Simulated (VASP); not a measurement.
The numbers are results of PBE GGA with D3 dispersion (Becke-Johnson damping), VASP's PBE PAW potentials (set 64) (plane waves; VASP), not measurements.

VASP ran on this input.

**INCAR**
```
# general
SYSTEM  = Sc slab of MoSe2/Sc
PREC    = Normal
ENCUT   = 350
LREAL   = Auto
LASPH   = .True.
SYMPREC = 1E-4

# electronic loop
EDIFF   = 1E-5
NELM    = 100
NELMIN  = 4
ALGO    = Normal
LMAXMIX = 4

# smearing
ISMEAR  = 1
SIGMA   = 0.1

# functional
GGA     = PE
IVDW    = 12

# ions
IBRION  = 2
NSW     = 70
ISIF    = 2
EDIFFG  = -0.03

# output
LWAVE   = .True.
LCHARG  = .False.

# other
LDIPOL  = .True.
IDIPOL  = 3
DIPOL   = 0.5 0.5 0.5
```

**KPOINTS**
```
Automatic mesh
0
Gamma
8 8 1
0 0 0
```

POSCAR:
```
Sc slab of MoSe2/Sc
1
    3.2900000000     0.0000000000     0.0000000000
   -1.6450000000     2.8492240000     0.0000000000
    0.0000000000     0.0000000000    20.2700000000
Sc
3
Direct
  0.3333330000   0.6666670000   0.3700050000
  0.3333330000   0.6666670000   0.6299950000
  0.6666670000   0.3333330000   0.5000000000
```

POTCAR, in this order: Sc_sv (PBE.64 set). Program: vasp_std.

What VASP printed:

File OUTCAR:
```
 ion  position               nearest neighbor table
   1  0.333  0.667  0.370-   3 3.25   3 3.25   3 3.25
   2  0.333  0.667  0.630-   3 3.25   3 3.25   3 3.25
   3  0.667  0.333  0.500-   1 3.25   2 3.25   1 3.25   2 3.25   1 3.25   2 3.25
  LATTYP: Found a hexagonal cell.
 ALAT       =     3.2900000000
 C/A-ratio  =     6.1610942249
 Subroutine PRICEL returns:
 Original cell was already a primitive cell.
 Subroutine GETGRP returns: Found 12 space group operations
The static configuration has the point symmetry D_3h.
The dynamic configuration has the point symmetry D_3h.
 Subroutine INISYM returns: Found 12 space group operations
 Subroutine IBZKPT returns following result:
 Found     10 irreducible k-points:

 Following reciprocal coordinates:
            Coordinates               Weight
  0.000000  0.000000  0.000000      1.000000
  0.125000  0.000000  0.000000      6.000000
  0.250000  0.000000  0.000000      6.000000
  0.375000  0.000000  0.000000      6.000000
  0.500000  0.000000  0.000000      3.000000
  0.125000  0.125000  0.000000      6.000000
  0.250000  0.125000  0.000000     12.000000
  0.375000  0.125000  0.000000     12.000000
  0.250000  0.250000  0.000000      6.000000
  0.375000  0.250000  0.000000      6.000000
   k-points           NKPTS =     10   k-points in BZ     NKDIM =     10   number of bands    NBANDS=     20
   number of dos      NEDOS =    301   number of ions     NIONS =      3
   total plane-waves  NPLWV =  24576
   dimension x,y,z NGX =    16 NGY =   16 NGZ =   96
   dimension x,y,z NGXF=    32 NGYF=   32 NGZF=  192
   ions per type =               3
   PREC   = normal    normal or accurate (medium, high low for compatibility)
   ISTART =      0    job   : 0-new  1-cont  2-samecut
   ICHARG =      2    charge: 1-file 2-atom 10-const
   ISPIN  =      1    spin polarized calculation?
   LNONCOLLINEAR =      F non collinear calculations
   LSORBIT =      F    spin-orbit coupling
...
```

### OSZICAR
```
       N       E                     dE             d eps       ncg     rms          rms(c)
DAV:   1     0.449838403215E+03    0.44984E+03   -0.14307E+04   560   0.104E+03
DAV:   2     0.341325127140E+01   -0.44643E+03   -0.44332E+03   608   0.633E+02
DAV:   3    -0.193422662478E+02   -0.22756E+02   -0.21765E+02   616   0.169E+02
DAV:   4    -0.207081012054E+02   -0.13658E+01   -0.13404E+01   696   0.301E+01
DAV:   5    -0.207628678855E+02   -0.54767E-01   -0.54142E-01   704   0.504E+00    0.965E+00
DAV:   6    -0.188973711824E+02    0.18655E+01   -0.29621E+01   696   0.388E+01    0.586E+00
DAV:   7    -0.176938642814E+02    0.12035E+01   -0.14450E+01   656   0.231E+01    0.320E+00
DAV:   8    -0.172506433771E+02    0.44322E+00   -0.32008E+00   648   0.122E+01    0.105E+00
DAV:   9    -0.172321872095E+02    0.18456E-01   -0.19505E-01   664   0.414E+00    0.562E-01
DAV:  10    -0.172300532489E+02    0.21340E-02   -0.43331E-02   712   0.181E+00    0.324E-01
DAV:  11    -0.172293210423E+02    0.73221E-03   -0.45112E-02   624   0.151E+00    0.251E-01
DAV:  12    -0.172279939420E+02    0.13271E-02   -0.92404E-03   696   0.509E-01    0.732E-02
DAV:  13    -0.172282357797E+02   -0.24184E-03   -0.24065E-03   624   0.268E-01    0.544E-02
DAV:  14    -0.172282301927E+02    0.55870E-05   -0.51543E-04   568   0.175E-01    0.272E-02
DAV:  15    -0.172282054719E+02    0.24721E-04   -0.10451E-04   456   0.116E-01    0.196E-02
DAV:  16    -0.172283151807E+02   -0.10971E-03   -0.90768E-05   464   0.687E-02    0.736E-03
DAV:  17    -0.172283483175E+02   -0.33137E-04   -0.28580E-05   392   0.436E-02    0.587E-03
DAV:  18    -0.172284326904E+02   -0.84373E-04   -0.13820E-05   340   0.321E-02    0.723E-03
DAV:  19    -0.172284741099E+02   -0.41420E-04   -0.63847E-06   288   0.233E-02    0.351E-03
DAV:  20    -0.172285178087E+02   -0.43699E-04   -0.60019E-06   292   0.146E-02    0.153E-03
DAV:  21    -0.172285417789E+02   -0.23970E-04   -0.20108E-06   260   0.124E-02    0.161E-03
DAV:  22    -0.172285414145E+02    0.36436E-06   -0.67334E-07   224   0.780E-03
   1 F= -.18035294E+02 E0= -.18035459E+02  d E =-.180353E+02
       N       E                     dE             d eps       ncg     rms          rms(c)
DAV:   1    -0.172282856479E+02    0.25613E-03   -0.20256E+00   560   0.291E+01    0.164E-01
DAV:   2    -0.172349746478E+02   -0.66890E-02   -0.78472E-02   484   0.239E+00    0.225E-01
DAV:   3    -0.172333881198E+02    0.15865E-02   -0.17588E-02   652   0.926E-01    0.555E-02
DAV:   4    -0.172334109354E+02   -0.22816E-04   -0.59619E-04   624   0.202E-01    0.276E-02
DAV:   5    -0.172334314334E+02   -0.20498E-04   -0.10919E-04   544   0.529E-02    0.161E-02
DAV:   6    -0.172334298685E+02    0.15649E-05   -0.21831E-05   368   0.561E-02
   2 F= -.18042521E+02 E0= -.18042685E+02  d E =-.722749E-02
       N       E                     dE             d eps       ncg     rms          rms(c)
DAV:   1    -0.171981759415E+02    0.35255E-01   -0.18223E+01   560   0.871E+01    0.480E-01
DAV:   2    -0.172527792289E+02   -0.54603E-01   -0.66982E-01   448   0.732E+00    0.540E-01
DAV:   3    -0.172449866358E+02    0.77926E-02   -0.12351E-01   640   0.248E+00    0.166E-01
DAV:   4    -0.172447959648E+02    0.19067E-03   -0.51105E-03   672   0.535E-01    0.812E-02
DAV:   5    -0.172449514711E+02   -0.15551E-03   -0.67966E-04   648   0.153E-01    0.367E-02
DAV:   6    -0.172449576910E+02   -0.62199E-05   -0.22573E-04   544   0.123E-01    0.147E-02
DAV:   7    -0.172449631442E+02   -0.54532E-05   -0.14825E-05   348   0.551E-02
   3 F= -.18061144E+02 E0= -.18061186E+02  d E =-.258498E-01
       N       E                     dE             d eps       ncg     rms          rms(c)
DAV:   1    -0.170644785287E+02    0.18048E+00   -0.72747E+01   560   0.173E+02    0.926E-01
DAV:   2    -0.172626465060E+02   -0.19817E+00   -0.25053E+00   480   0.151E+01    0.751E-01
DAV:   3    -0.172531705097E+02    0.94760E-02   -0.29877E-01   644   0.430E+00    0.316E-01
DAV:   4    -0.172521476098E+02    0.10229E-02   -0.21992E-02   648   0.101E+00    0.156E-01
DAV:   5    -0.172527228383E+02   -0.57523E-03   -0.16734E-03   600   0.472E-01    0.512E-02
DAV:   6    -0.172527748824E+02   -0.52044E-04   -0.15417E-04   592   0.105E-01    0.256E-02
DAV:   7    -0.172528005391E+02   -0.25657E-04   -0.34232E-05   408   0.614E-02    0.630E-03
DAV:   8    -0.172528054752E+02   -0.49362E-05   -0.60096E-06   324   0.285E-02
   4 F= -.18083489E+02 E0= -.18083561E+02  d E =-.481956E-01
       N       E                     dE             d eps       ncg     rms          rms(c)
DAV:   1    -0.164448836020E+02    0.80792E+00   -0.28950E+02   560   0.331E+02    0.179E+00
DAV:   2    -0.171616684808E+02   -0.71678E+00   -0.88764E+00   448   0.327E+01    0.109E+00
DAV:   3    -0.171769640750E+02   -0.15296E-01   -0.57312E-01   660   0.804E+00    0.520E-01
DAV:   4    -0.171796071396E+02   -0.26431E-02   -0.30768E-02   680   0.163E+00    0.220E-01
DAV:   5    -0.171804752790E+02   -0.86814E-03   -0.46311E-03   688   0.744E-01    0.118E-01
DAV:   6    -0.171807733904E+02   -0.29811E-03   -0.45229E-03   656   0.546E-01    0.769E-02
DAV:   7    -0.171806325548E+02    0.14084E-03   -0.10172E-03   636   0.273E-01    0.174E-02
DAV:   8    -0.171806526919E+02   -0.20137E-04   -0.13359E-04   528   0.100E-01    0.102E-02
DAV:   9    -0.171806628168E+02   -0.10125E-04   -0.10493E-05   320   0.486E-02    0.557E-03
DAV:  10    -0.171806734329E+02   -0.10616E-04   -0.10659E-05   316   0.290E-02    0.366E-03
DAV:  11    -0.171806909408E+02   -0.17508E-04   -0.14639E-05   340   0.294E-02    0.384E-03
DAV:  12    -0.171807060070E+02   -0.15066E-04   -0.10143E-05   284   0.326E-02    0.415E-03
DAV:  13    -0.171807159151E+02   -0.99081E-05   -0.53296E-06   284   0.191E-02
   5 F= -.18041648E+02 E0= -.18044553E+02  d E =-.635421E-02
       N       E                     dE             d eps       ncg     rms          rms(c)
DAV:   1    -0.166881932264E+02    0.49251E+00   -0.20583E+02   560   0.290E+02    0.159E+00
DAV:   2    -0.173441540811E+02   -0.65596E+00   -0.83543E+00   448   0.261E+01    0.157E+00
DAV:   3    -0.172474270571E+02    0.96727E-01   -0.63484E-01   652   0.116E+01    0.565E-01
DAV:   4    -0.172511550616E+02   -0.37280E-02   -0.78804E-02   664   0.259E+00    0.381E-01
DAV:   5    -0.172550459291E+02   -0.38909E-02   -0.68187E-02   720   0.159E+00    0.403E-01
DAV:   6    -0.172503527235E+02    0.46932E-02   -0.49058E-02   688   0.154E+00    0.831E-02
DAV:   7    -0.172503315846E+02    0.21139E-04   -0.18963E-03   608   0.354E-01    0.195E-02
DAV:   8    -0.172503442186E+02   -0.12634E-04   -0.14155E-04   552   0.793E-02    0.118E-02
DAV:   9    -0.172503585443E+02   -0.14326E-04   -0.16366E-05   348   0.382E-02    0.960E-03
DAV:  10    -0.172503647745E+02   -0.62303E-05   -0.24169E-05   332   0.443E-02
   6 F= -.18085523E+02 E0= -.18085726E+02  d E =-.502292E-01
```

OUTCAR:
```
------------------------ aborting loop because EDIFF is reached ----------------------------------------
 Edisp (eV)   -0.83516
  FORCE on cell =-STRESS in cart. coord.  units (eV):
  Direction    XX          YY          ZZ          XY          YZ          ZX
  --------------------------------------------------------------------------------------
  Total      -0.89803    -0.89803    -0.27610     0.00000     0.00000     0.00000
  in kB      -7.57228    -7.57228    -2.32812     0.00000     0.00000     0.00000
  external pressure =       -5.82 kB  Pullay stress =        0.00 kB
  volume of cell :      190.01
      direct lattice vectors                 reciprocal lattice vectors
     3.290000000  0.000000000  0.000000000     0.303951368  0.175486378  0.000000000
    -1.645000000  2.849224000  0.000000000     0.000000000  0.350972756  0.000000000
     0.000000000  0.000000000 20.270000000     0.000000000  0.000000000  0.049333991
 POSITION                                       TOTAL-FORCE (eV/Angst)
 -----------------------------------------------------------------------------------
     -0.00000      1.89948      7.65935         0.000000      0.000000      0.018575
     -0.00000      1.89948     12.61065         0.000000      0.000000     -0.018575
      1.64500      0.94974     10.13500        -0.000000      0.000000      0.000000
 -----------------------------------------------------------------------------------
    total drift:                                0.001854     -0.001070      0.000000
  FREE ENERGIE OF THE ION-ELECTRON SYSTEM (eV)
  ---------------------------------------------------
  free  energy   TOTEN  =       -18.0855230024 eV

  energy  without entropy=      -18.0861310719  energy(sigma->0) =      -18.08572569

 reached required accuracy - stopping structural energy minimisation
```
(Selected blocks of OUTCAR.)

**CONTCAR**
```
Sc slab of MoSe2/Sc
   1.00000000000000
     3.2900000000000000    0.0000000000000000    0.0000000000000000
    -1.6450000000000000    2.8492240000000000    0.0000000000000000
     0.0000000000000000    0.0000000000000000   20.2699999999999996
  Sc
     3
Direct
     0.3333330000000032    0.6666669999999968    0.3778664054717281
     0.3333330000000032    0.6666669999999968    0.6221335945282720
     0.6666669999999968    0.3333330000000032    0.5000000000000000
```

The cell is a three-layer slab with vacuum, built from Sc (hcp). Its in-plane lattice was held at 3.29 Å, the cell of the MoSe2/Sc contact, not relaxed to Sc's own; only the atoms moved. The run was without spin polarisation.
